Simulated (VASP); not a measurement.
A cell of EuO (rock salt) near the equilibrium of the method below, which makes the lattice constant clearly shorter than the measured one:

```
EuO
1.0
    0.00000     2.44888     2.44888
    2.44888     0.00000     2.44888
    2.44888     2.44888     0.00000
Eu O
1 1
Direct
  0.00000   0.00000   0.00000
  0.50000   0.50000   0.50000
```

Computed with PBEsol GGA, VASP's PBE PAW potentials (set 64) (plane waves; VASP).

The 4f electrons are frozen in the core of the lanthanide potential, so 4f levels, which can set the real gap, and their magnetism are missing.

| run | ΔE (meV/atom) | σxx | σyy | σzz | largest shear component, with its sign (GPa) | gap (eV) |
|---|---|---|---|---|---|---|
| as it is | 0.0 | -0.12 | -0.12 | -0.12 | 0.00 | 2.46 |
| after one change | 0.9 | 1.61 | 1.61 | 0.40 | 0.00 | 2.41 |
Stress is in GPa, positive when the cell is compressed; gaps are those on the k-mesh, and 0.00 means metallic.

**Question.** Which change was made?
A. uniaxial strain of +1.5 % along z
B. biaxial strain of +1.5 % in the xy plane
C. biaxial strain of -0.5 % in the xy plane
D. uniaxial strain of +3.0 % along x

**Answer.** C, biaxial strain of -0.5 % in the xy plane

The compound is EuO in the rock salt structure.
